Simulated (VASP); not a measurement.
A convergence study with VASP on Be$_{2}$C (antifluorite): a few settings are varied, all else stays as given below, so the limit is that of these other settings.

```yaml
crystal:
  lattice:
    - [0.00000, 2.17000, 2.17000]
    - [2.17000, 0.00000, 2.17000]
    - [2.17000, 2.17000, 0.00000]
  atoms:
    - { symbol: Be, position: [0.25000, 0.25000, 0.25000] }
    - { symbol: Be, position: [0.75000, 0.75000, 0.75000] }
    - { symbol: C, position: [0.00000, 0.00000, 0.00000] }
```

Level of theory: HSE06 screened hybrid, VASP's PBE PAW potentials (set 64) (plane waves; VASP). The last row used: 520 eV cut-off, 4×4×4 Γ-centred mesh, Gaussian smearing of 0.050 eV, potentials Be C.

Gaps are read on the run's mesh, which can miss a band edge.

```json
[
 {"setting": "ENCUT = 300, PRECFOCK = Fast", "E (eV/atom)": "?", "pressure (GPa)": "?", "gap on the mesh (eV)": "1.913", "electronic steps": "17"},
 {"setting": "ENCUT = 400, PRECFOCK = Fast", "E (eV/atom)": "-6.3401", "pressure (GPa)": "-5.76", "gap on the mesh (eV)": "1.923", "electronic steps": "17"},
 {"setting": "ENCUT = 300, PRECFOCK = Normal", "E (eV/atom)": "-6.3507", "pressure (GPa)": "-12.26", "gap on the mesh (eV)": "1.913", "electronic steps": "17"},
 {"setting": "ENCUT = 400, PRECFOCK = Normal", "E (eV/atom)": "-6.3401", "pressure (GPa)": "-5.76", "gap on the mesh (eV)": "1.923", "electronic steps": "17"},
 {"setting": "ENCUT = 520, PRECFOCK = Normal", "E (eV/atom)": "-6.3389", "pressure (GPa)": "-4.57", "gap on the mesh (eV)": "1.929", "electronic steps": "17"},
 {"setting": "ENCUT = 300, PRECFOCK = Accurate", "E (eV/atom)": "-6.3507", "pressure (GPa)": "-12.26", "gap on the mesh (eV)": "1.913", "electronic steps": "17"},
 {"setting": "ENCUT = 400, PRECFOCK = Accurate", "E (eV/atom)": "-6.3401", "pressure (GPa)": "-5.76", "gap on the mesh (eV)": "1.923", "electronic steps": "17"},
 {"setting": "ENCUT = 520, PRECFOCK = Accurate", "E (eV/atom)": "-6.3389", "pressure (GPa)": "-4.57", "gap on the mesh (eV)": "1.929", "electronic steps": "17"}
]
```

Q: Some entries are withheld; supply them.

A: 
- ENCUT = 300, PRECFOCK = Fast, E (eV/atom): -6.3505
- ENCUT = 300, PRECFOCK = Fast, pressure (GPa): -12.27

Left out are rungs that failed or repeat a setting and relaxations that didn't move; long series are thinned to 24 rows.

The compound is Be2C in the antifluorite structure. The cell was not relaxed at this level.
